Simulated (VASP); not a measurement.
Input:

```yaml
crystal:
  lattice:
    - [4.09667, 0.00000, 0.00000]
    - [0.00000, 4.09667, 0.00000]
    - [0.00000, 0.00000, 4.09667]
  atoms:
    - { symbol: Sc, position: [0.00000, 0.00000, 0.00000] }
    - { symbol: B, position: [0.50000, 0.50000, 0.50000] }
    - { symbol: Rh, position: [0.00000, 0.50000, 0.50000] }
    - { symbol: Rh, position: [0.50000, 0.00000, 0.50000] }
    - { symbol: Rh, position: [0.50000, 0.50000, 0.00000] }
```

Method: PBEsol GGA, VASP's PBE PAW potentials (set 64) (plane waves; VASP). Settings: 400 eV cut-off, 8×8×8 Γ-centred mesh, Gaussian smearing of 0.10 eV, potentials Sc_sv B Rh_pv.

At this cut-off the stress carries a Pulay error, which pulls relaxed volumes low.

### Question
Give the stress tensor in GPa (positive for a compressed cell).

### Answer

```
-4.51   0.00   0.00
 0.00  -4.51   0.00
 0.00   0.00  -4.51
```
The pressure is its mean diagonal, -4.51 GPa.

The structure comes from a computed database's ScBRh3 entry; how it stands against other phases isn't given here. The cell was not relaxed at this level. The electron count is odd and the run is not spin-polarised, which forces a metal.
